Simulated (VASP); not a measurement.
# YLu: structure and properties in VASP, part 2 of 4

What structure does YLu take at this level, and what are its properties? The cell is invented: it takes the structure of a Materials Project entry for YSc (space group 187 there), with some of its atoms replaced by other elements, volume scaled by an estimate. It may not be a known or stable phase.

VASP 6.6.1; RPBE, 4f electrons in the core; plane waves and PAW (Lu_3, Y_sv); invented cell.

Still holding for the runs below: The data set Lu_3 holds the 4f electrons frozen in the core, so no f bands or f moments appear. The k-mesh is coarse for a metal.

So far. Step 2 (Rough relaxation of the start cell): It ends with forces that vanish by symmetry and a pressure of 0.05 GPa. The relaxed cell has a = 3.656, c = 5.600 Å (conventional setting).

## 3. Full relaxation (RPBE)

Properties are meant for the cell that this level of theory prefers, so cell and atoms are relaxed first (ISIF = 3) until forces and stress are small; EDIFFG sets the threshold.

Input file INCAR:

```
SYSTEM = YLu
PREC = Accurate
ENCUT = 400
EDIFF = 1E-06
NELM = 100
ISMEAR = 1
SIGMA = 0.2
LREAL = .FALSE.
ALGO = Normal
GGA = RP
NBANDS = 16
LORBIT = 11
LWAVE = .FALSE.
LCHARG = .FALSE.
IBRION = 2
NSW = 60
ISIF = 3
EDIFFG = -0.01
```

Input file POSCAR:

```
YLu
1.0
    3.6562649029      0.0000000000      0.0000000000
   -1.8281324514      3.1664179698      0.0000000000
    0.0000000000      0.0000000000      5.5998113932
Lu Y
1 1
Direct
    0.3333333300      0.6666666700      0.5000000000
    0.0000000000      0.0000000000      0.0000000000
```

Input file KPOINTS:

```
Automatic mesh
0
Gamma
7 7 4
0 0 0
```

PAW data sets: Lu_3 and Y_sv (PBE family, release 64).

Started as:

```
mpirun -np 1 vasp_std
```

Log:

```text
[banner, memory and clock lines left out]
running    1 mpi-ranks, on    1 nodes
 distrk:  each k-point on    1 cores,    1 groups
 distr:  one band on    1 cores,    1 groups

 POSCAR found type information on POSCAR LuY
 POSCAR found :  2 types and       2 ions
 [... a notice as in an earlier step ...]

 LDA part: xc-table for (Slater+PW92), standard interpolation
 POSCAR, INCAR and KPOINTS ok, starting setup
 FFT: planning ... GRIDC
 FFT: planning ... GRID_SOFT
 FFT: planning ... GRID
 WAVECAR not read
 entering main loop
       N       E                     dE             d eps       ncg     rms          rms(c)
DAV:   1     0.570907077247E+02    0.57091E+02   -0.87018E+03  1160   0.116E+03
DAV:   2    -0.775261196115E+01   -0.64843E+02   -0.63668E+02  1320   0.460E+02
DAV:   3    -0.102907583763E+02   -0.25381E+01   -0.25127E+01  1360   0.469E+01
DAV:   4    -0.104579734070E+02   -0.16722E+00   -0.16713E+00   968   0.711E+00
DAV:   5    -0.104753890936E+02   -0.17416E-01   -0.17414E-01  1296   0.231E+00    0.278E+01
DAV:   6    -0.102709406327E+02    0.20445E+00   -0.10898E+00  1264   0.373E+00    0.178E+01
DAV:   7    -0.102668597101E+02    0.40809E-02   -0.83064E-01  1376   0.697E+00    0.295E+00
DAV:   8    -0.102475142719E+02    0.19345E-01   -0.20684E-01  1352   0.179E+00    0.816E-01
DAV:   9    -0.102450536863E+02    0.24606E-02   -0.21488E-02  1136   0.934E-01    0.138E-01
DAV:  10    -0.102450306899E+02    0.22996E-04   -0.19502E-03  1312   0.281E-01    0.644E-02
DAV:  11    -0.102450068107E+02    0.23879E-04   -0.13018E-04  1152   0.897E-02    0.481E-02
DAV:  12    -0.102450122826E+02   -0.54719E-05   -0.31754E-05  1336   0.413E-02    0.173E-02
DAV:  13    -0.102450110176E+02    0.12650E-05   -0.19364E-06   856   0.921E-03    0.101E-02
DAV:  14    -0.102450100304E+02    0.98713E-06   -0.88911E-07   808   0.850E-03
   1 F= -.10245010E+02 E0= -.10245954E+02  d E =-.102450E+02
 curvature:   0.00 expect dE= 0.000E+00 dE for cont linesearch  0.000E+00
 trial: gam= 0.00000 g(F)=  0.508E-45 g(S)=  0.238E-02 ort = 0.000E+00 (trialstep = 0.100E+01)
 search vector abs. value=  0.238E-02
 bond charge predicted
       N       E                     dE             d eps       ncg     rms          rms(c)
DAV:   1    -0.102540661535E+02   -0.90551E-02   -0.29533E-01  1064   0.707E+00    0.629E-01
DAV:   2    -0.102488117752E+02    0.52544E-02   -0.21403E-02  1184   0.123E+00    0.307E-01
DAV:   3    -0.102461759781E+02    0.26358E-02   -0.90828E-03  1392   0.731E-01    0.154E-01
DAV:   4    -0.102463141999E+02   -0.13822E-03   -0.77967E-04  1208   0.153E-01    0.113E-01
DAV:   5    -0.102464454782E+02   -0.13128E-03   -0.28125E-04  1344   0.106E-01    0.384E-02
DAV:   6    -0.102464580132E+02   -0.12535E-04   -0.34618E-05  1264   0.239E-02    0.160E-02
DAV:   7    -0.102464594513E+02   -0.14381E-05   -0.85143E-06  1200   0.221E-02    0.853E-03
DAV:   8    -0.102464592550E+02    0.19632E-06   -0.96585E-07   816   0.913E-03
   2 F= -.10246459E+02 E0= -.10247458E+02  d E =-.144922E-02
[...]
3 F= -.10246529E+02 E0= -.10247543E+02  d E =-.151922E-02
 curvature:  -0.64 expect dE=-0.198E-03 dE for cont linesearch -0.126E-10
 trial: gam= 0.12975 g(F)=  0.203E-45 g(S)=  0.308E-03 ort =-0.216E-06 (trialstep = 0.106E+01)
 search vector abs. value=  0.348E-03
 bond charge predicted
       N       E                     dE             d eps       ncg     rms          rms(c)
DAV:   1    -0.102481767062E+02   -0.16479E-02   -0.51502E-02  1056   0.315E+00    0.265E-01
DAV:   2    -0.102471846592E+02    0.99205E-03   -0.54295E-03  1224   0.496E-01    0.154E-01
DAV:   3    -0.102467137656E+02    0.47089E-03   -0.11094E-03  1312   0.281E-01    0.662E-02
DAV:   4    -0.102466708260E+02    0.42940E-04   -0.50407E-04  1400   0.141E-01    0.586E-02
DAV:   5    -0.102466873260E+02   -0.16500E-04   -0.48978E-05  1120   0.408E-02    0.294E-02
DAV:   6    -0.102466942376E+02   -0.69117E-05   -0.38007E-05  1400   0.476E-02    0.840E-03
DAV:   7    -0.102466947219E+02   -0.48431E-06   -0.39966E-06  1048   0.123E-02
   4 F= -.10246695E+02 E0= -.10247660E+02  d E =-.165475E-03
 trial-energy change:   -0.000165  1 .order   -0.000163   -0.000326   -0.000000
 step:   1.0583(harm=  1.0583)  dis= 0.00000  next Energy=   -10.246692 (dE=-0.163E-03)
 reached required accuracy - stopping structural energy minimisation
```

Wall time 24 s (1 MPI rank of AMD EPYC 9R45, shared host); peak memory 0.15 GiB.

Parts of OUTCAR (step 3):

```text
  LATTYP: Found a hexagonal cell.
 ALAT       =     3.6562649029
 C/A-ratio  =     1.5315661042

The static configuration has the point symmetry D_3h.

 Found     24 irreducible k-points:

   k-points           NKPTS =     24   k-points in BZ     NKDIM =     24   number of bands    NBANDS=     16

   dimension x,y,z NGX =    24 NGY =   24 NGZ =   40
   dimension x,y,z NGXF=    48 NGYF=   48 NGZF=   80

   ENCUT  =  400.0 eV  29.40 Ry    5.42 a.u.   5.96  5.96  9.13*2*pi/ulx,y,z

   NELECT =      20.0000    total number of electrons

 E-fermi :   2.8254

 k-point     1 :       0.0000    0.0000    0.0000
  band No.  band energies     occupation
    ...
      5     -19.8157      2.00000
      6     -19.6113      2.00000
      7     -19.6113      2.00000
      8      -2.4611      2.00000
      9       0.8735      2.00000
     10       3.5444     -0.00000
     11       4.7382     -0.00000
     12       4.7382     -0.00000
     13       5.2106     -0.00000
     14       5.4877     -0.00000
    ...

 k-point     2 :       0.1429    0.0000    0.0000
  band No.  band energies     occupation
    ...
      5     -19.8083      2.00000
      6     -19.6841      2.00000
      7     -19.6278      2.00000
      8      -2.0326      2.00000
      9       1.2751      2.00000
     10       3.2139     -0.01914
     11       3.9772     -0.00000
     12       4.9870     -0.00000
     13       5.1383     -0.00000
     14       5.3588     -0.00000
    ...

  Total        0.0004631      0.0004631      0.0000901      0.0000000      0.0000000      0.0000000
  in kB        0.0115067      0.0115067      0.0022397      0.0000000      0.0000000      0.0000000
  external PRESSURE =       0.0084177 kB  Pullay stress =       0.0000000 kB

  energy-cutoff  :      400.00
  volume of cell :       64.48
      direct lattice vectors                 reciprocal lattice vectors
     3.633793468 -0.000000000  0.000000000     0.275194506  0.158883638  0.000000000
    -1.816896734  3.146957142 -0.000000000     0.000000000  0.317767276  0.000000000
    -0.000000000 -0.000000000  5.638920775    -0.000000000  0.000000000  0.177338899

 POSITION                                       TOTAL-FORCE (eV/Angst)
 -----------------------------------------------------------------------------------
     -0.00000      2.09797      2.81946         0.000000     -0.000000     -0.000000
      3.63379     -0.00000      0.00000        -0.000000      0.000000      0.000000
 -----------------------------------------------------------------------------------
    total drift:                                0.000002     -0.000001     -0.000000

  FREE ENERGIE OF THE ION-ELECTRON SYSTEM (eV)
  ---------------------------------------------------
  free  energy   TOTEN  =       -10.2466947219 eV

  energy  without entropy=      -10.2495905521  energy(sigma->0) =      -10.24766000

 total charge
# of ion       s       p       d       f       tot
--------------------------------------------------
    1        0.481   6.387   0.813   0.000   7.681
    2        2.270   6.232   0.917   0.007   9.426
--------------------------------------------------
tot          2.750  12.619   1.731   0.007  17.107

[... 2 parts as in an earlier step ...]

[... 7 further parts left out ...]
```

CONTCAR:

```
YLu
   1.00000000000000
     3.6337934676647108   -0.0000000000003555    0.0000000000000000
    -1.8168967337829707    3.1469571419172619   -0.0000000000000000
    -0.0000000000000000   -0.0000000000000000    5.6389207752996864
  Lu              Y
     1     1
Direct
     0.3333333300000021    0.6666666699999979    0.5000000000000000
     1.0000000000000000    0.0000000000000000    0.0000000000000000
```

Relaxation path:

```csv
step,energy less that of the first step (eV),largest force (eV/Å),pressure (GPa),volume (Å³)
1,0.0000,0.0000,-0.23,64.83
2,-0.0014,0.0000,0.06,64.39
3,-0.0015,0.0000,0.14,64.27
4,-0.0017,0.0000,0.00,64.48
```

```csv
"conventional cell, symmetrised",before,after,change
a (Å),3.656,3.634,-0.6 %
b (Å),3.656,3.634,-0.6 %
c (Å),5.600,5.639,+0.7 %
volume (Å³/atom),32.42,32.24,-0.5 %
```

The relaxed structure:

```xyz
2
Lattice="3.6338 0.0000 0.0000 -1.8169 3.1470 0.0000 0.0000 0.0000 5.6389" Properties=species:S:1:pos:R:3 pbc="T T T"
Lu    0.0000    2.0980    2.8195
Y     0.0000    0.0000    0.0000
```

This step gave:

| Quantity | Value |
| --- | --- |
| irreducible k-points | 24 |
| free energy (TOTEN) | -10.25 eV |
| energy at zero smearing | -10.25 eV |
| Fermi energy | 2.825 eV |
| pressure | 8.42e-4 GPa |
| SCF cycles over all ionic steps | 36 |

It ends with forces that vanish by symmetry and a pressure of 0.00 GPa.

## 4. Density, ELF and potential (RPBE)

The relaxed cell gets a fresh self-consistent run, on a basis set for its own volume, to fix the density and to check the remaining stress.

INCAR, as its differences from that of step 3:

```diff
@@ -13,6 +13,5 @@
 LWAVE = .FALSE.
-LCHARG = .FALSE.
-IBRION = 2
-NSW = 60
-ISIF = 3
-EDIFFG = -0.01
+LCHARG = .TRUE.
+ISIF = 2
+LELF = .TRUE.
+LVHAR = .TRUE.
```

Input file POSCAR:

```
YLu
1.0
    3.6337934677      0.0000000000      0.0000000000
   -1.8168967338      3.1469571419      0.0000000000
    0.0000000000      0.0000000000      5.6389207753
Lu Y
1 1
Direct
    0.3333333300      0.6666666700      0.5000000000
    0.0000000000      0.0000000000      0.0000000000
```

KPOINTS is that of step 3.

Started as:

```
mpirun -np 1 vasp_std
```

Log:

```text
[... set-up lines as in an earlier step ...]
 entering main loop
       N       E                     dE             d eps       ncg     rms          rms(c)
DAV:   1     0.546409815841E+02    0.54641E+02   -0.87458E+03  1160   0.115E+03
DAV:   2    -0.786907431235E+01   -0.62510E+02   -0.61450E+02  1328   0.454E+02
DAV:   3    -0.103400909648E+02   -0.24710E+01   -0.24464E+01  1416   0.441E+01
DAV:   4    -0.104521034498E+02   -0.11201E+00   -0.11192E+00   888   0.634E+00
DAV:   5    -0.106495778269E+02   -0.19747E+00   -0.17781E+00  1392   0.262E+00    0.279E+01
DAV:   6    -0.102743062228E+02    0.37527E+00   -0.34678E+00  1232   0.428E+00    0.179E+01
DAV:   7    -0.124096769267E+02   -0.21354E+01   -0.22109E+01  1376   0.716E+00    0.335E+00
DAV:   8    -0.102495139551E+02    0.21602E+01   -0.45198E+00  1352   0.249E+00    0.814E-01
DAV:   9    -0.102465895616E+02    0.29244E-02   -0.21915E-02  1104   0.904E-01    0.257E-01
DAV:  10    -0.102466790824E+02   -0.89521E-04   -0.24034E-03  1320   0.323E-01    0.952E-02
DAV:  11    -0.102466317861E+02    0.47296E-04   -0.22445E-04  1144   0.112E-01    0.475E-02
DAV:  12    -0.102466370868E+02   -0.53007E-05   -0.51228E-05  1272   0.501E-02    0.121E-02
DAV:  13    -0.102466359554E+02    0.11315E-05   -0.26411E-06   896   0.102E-02    0.713E-03
DAV:  14    -0.102466348646E+02    0.10908E-05   -0.11365E-06   816   0.914E-03    0.182E-03
DAV:  15    -0.102466349328E+02   -0.68142E-07   -0.13309E-07   616   0.133E-02
   1 F= -.10246635E+02 E0= -.10247601E+02  d E =0.289930E-02
```

Wall time 10 s (1 MPI rank); peak memory 0.14 GiB.

Parts of OUTCAR (step 4):

```text
  LATTYP: Found a hexagonal cell.
 ALAT       =     3.6337934677
 C/A-ratio  =     1.5518000198

The static configuration has the point symmetry D_3h.

 Found     24 irreducible k-points:

   ENCUT  =  400.0 eV  29.40 Ry    5.42 a.u.   5.93  5.93  9.20*2*pi/ulx,y,z

   NELECT =      20.0000    total number of electrons

 E-fermi :   2.8254

 k-point     1 :       0.0000    0.0000    0.0000
  band No.  band energies     occupation
    ...
      5     -19.8160      2.00000
      6     -19.6114      2.00000
      7     -19.6114      2.00000
      8      -2.4609      2.00000
      9       0.8737      2.00000
     10       3.5443     -0.00000
     11       4.7382     -0.00000
     12       4.7382     -0.00000
     13       5.2106     -0.00000
     14       5.4878     -0.00000
    ...

 k-point     2 :       0.1429   -0.0000    0.0000
  band No.  band energies     occupation
    ...
      5     -19.8087      2.00000
      6     -19.6842      2.00000
      7     -19.6280      2.00000
      8      -2.0325      2.00000
      9       1.2753      2.00000
     10       3.2139     -0.01916
     11       3.9773     -0.00000
     12       4.9871     -0.00000
     13       5.1384     -0.00000
     14       5.3588     -0.00000
    ...

  Total        0.0027457      0.0027457     -0.0003367      0.0000000      0.0000000      0.0000000
  in kB        0.0682215      0.0682215     -0.0083667      0.0000000      0.0000000      0.0000000
  external PRESSURE =       0.0426921 kB  Pullay stress =       0.0000000 kB

  energy-cutoff  :      400.00
  volume of cell :       64.48
      direct lattice vectors                 reciprocal lattice vectors
     3.633793468  0.000000000  0.000000000     0.275194506  0.158883638  0.000000000
    -1.816896734  3.146957142  0.000000000     0.000000000  0.317767276  0.000000000
     0.000000000  0.000000000  5.638920775     0.000000000  0.000000000  0.177338899

 POSITION                                       TOTAL-FORCE (eV/Angst)
 -----------------------------------------------------------------------------------
     -0.00000      2.09797      2.81946        -0.000000     -0.000000      0.000000
      0.00000      0.00000      0.00000         0.000000      0.000000      0.000000
 -----------------------------------------------------------------------------------
    total drift:                                0.000002     -0.000001     -0.000000

  FREE ENERGIE OF THE ION-ELECTRON SYSTEM (eV)
  ---------------------------------------------------
  free  energy   TOTEN  =       -10.2466349328 eV

  energy  without entropy=      -10.2495342282  energy(sigma->0) =      -10.24760136

[... 5 parts as in an earlier step ...]

[... 6 further parts left out ...]
```

Numbers from this step:

| Quantity | Value |
| --- | --- |
| SCF cycles | 15 |
| pressure | 0.004269 GPa |

Valence electrons inside each PAW sphere by angular momentum. Sphere charges, by row:

```csv
atom,s (e),p (e),d (e),f (e),tot (e)
Lu1,0.481,6.387,0.813,0,7.681
Y2,2.27,6.232,0.917,0.007,9.426
```

Electrostatic potential energy in the ac plane at fractional y = 0.000, with atoms of Y within 0.2 Å of it. With pseudopotentials it is smooth inside the atoms' cores, unlike the true potential.

Ten even steps from '0' (-22 eV) to '9' (2 eV), each cell a mean:
```
00025789864200
00135899875310
22357899986432
45578999998654
77789999999877
89999999999999
99999888889999
99998777788999
99987655668899
99987655567899
99987555567899
99987655567899
99988766678999
99998888889999
99999999999999
78889999999888
55678999998765
23467899987533
01246899975321
00135789874200
00024789864100
```
Columns run along a (3.6 Å; values clipped at the 3rd and 97th percentile), rows up along c (5.6 Å). Atoms in or near the plane, at fractional coordinates: Y at (0.00, 0.00).

ELF in the ac plane at fractional y = 0.000, with atoms of Y within 0.2 Å of it. It is the smooth field of the valence electrons, not physical close to the nuclei.

Ten even steps from '_' (0.12) to '@' (0.76), each cell a mean:
```
@@@@@@**::__..::____--##@@@@
@@@@%%==..__::--..__..**%%@@
####++..____--==::____--++##
--::..____::++**==..____..--
________::--++++++--..______
::::::----------------::::::
****++==::....__....::==++**
%%%%**--..__________..==**%%
@@%%++::______________--**%%
@@%%++..____......____::**@@
@@%%++..____......____::**@@
@@%%++..______..______--**%%
@@%%**::____________..--**%%
##**++--::..______..::==****
----------::::::::----------
______..::==++++==--::..____
::::______--++**==::____..::
****==..__..==++--____..==**
@@%%##==____::--..__..++##%%
@@@@%%**::__..::____--##@@@@
@@@@@@##::____..____--%%@@@@
```
Columns run along a (3.6 Å), rows up along c (5.6 Å). Atoms in or near the plane, at fractional coordinates: Y at (0.00, 0.00).

Valence density in the ac plane at fractional y = 0.000, with atoms of Y within 0.2 Å of it. It is the smooth field of the valence electrons, not physical close to the nuclei.

Values in e/Å³, 21 rows by 14 columns, each cell a mean:
```
4.6 3.8 2.5 1.0 0.4 0.1 0.1 0.1 0.1 0.2 0.5 1.4 2.8 4.1
3.1 2.6 1.6 0.7 0.3 0.1 0.1 0.1 0.1 0.1 0.3 0.9 1.9 2.8
1.5 1.2 0.8 0.3 0.2 0.1 0.1 0.1 0.1 0.1 0.2 0.4 0.9 1.3
0.5 0.4 0.3 0.2 0.1 0.1 0.1 0.1 0.1 0.1 0.1 0.2 0.3 0.4
0.2 0.2 0.1 0.1 0.1 0.1 0.1 0.1 0.1 0.1 0.1 0.1 0.1 0.2
0.1 0.1 0.1 0.1 0.1 0.1 0.1 0.1 0.1 0.1 0.1 0.1 0.1 0.1
0.1 0.1 0.1 0.1 0.1 0.1 0.1 0.1 0.1 0.1 0.1 0.1 0.1 0.1
0.1 0.1 0.1 0.1 0.1 0.1 0.1 0.1 0.1 0.1 0.1 0.1 0.1 0.1
0.1 0.1 0.1 0.1 0.1 0.2 0.2 0.2 0.2 0.1 0.1 0.1 0.1 0.1
0.1 0.1 0.1 0.1 0.1 0.2 0.3 0.3 0.2 0.2 0.1 0.1 0.1 0.1
0.1 0.1 0.1 0.1 0.1 0.2 0.3 0.3 0.3 0.2 0.1 0.1 0.1 0.1
0.1 0.1 0.1 0.1 0.1 0.2 0.2 0.2 0.2 0.2 0.1 0.1 0.1 0.1
0.1 0.1 0.1 0.1 0.1 0.1 0.2 0.2 0.2 0.1 0.1 0.1 0.1 0.1
0.1 0.1 0.1 0.1 0.1 0.1 0.1 0.1 0.1 0.1 0.1 0.1 0.1 0.1
0.1 0.1 0.1 0.1 0.1 0.1 0.1 0.1 0.1 0.1 0.1 0.1 0.1 0.1
0.1 0.1 0.1 0.1 0.1 0.1 0.1 0.1 0.1 0.1 0.1 0.1 0.1 0.1
0.4 0.3 0.2 0.1 0.1 0.1 0.1 0.1 0.1 0.1 0.1 0.2 0.2 0.3
1.1 0.9 0.6 0.3 0.1 0.1 0.1 0.1 0.1 0.1 0.2 0.3 0.6 1.0
2.7 2.2 1.4 0.6 0.2 0.1 0.1 0.1 0.1 0.1 0.3 0.8 1.6 2.4
4.3 3.6 2.3 1.0 0.4 0.1 0.1 0.1 0.1 0.2 0.4 1.3 2.7 3.8
5.1 4.3 2.8 1.2 0.4 0.2 0.1 0.1 0.1 0.2 0.5 1.6 3.2 4.6
```
Columns run along a (3.6 Å), rows up along c (5.6 Å). Atoms in or near the plane, at fractional coordinates: Y at (0.00, 0.00).

In this run the pressure is 0.00 GPa, small enough to go on.

(Part 2 of 4 ends here.)

[Lines on the potential files, build, host, timing and source positions are cut from VASP's logs without a mark.]

[Logs are printed without paths, hosts, clocks, repeated set-up lines and the standing remarks that a program may print on its own settings, such as how far it seeks lower states.]

[Hosts, paths, dates, database ids (printed as entryN), source tags and the programs' standing remarks are cut or masked in the printed files.]

[A measured line is paired with the nearest computed mode of its activity, which favours agreement.]

[In band tables of VASP the shares of atoms and orbitals are scaled to a sum of 1 inside the atoms' spheres.]
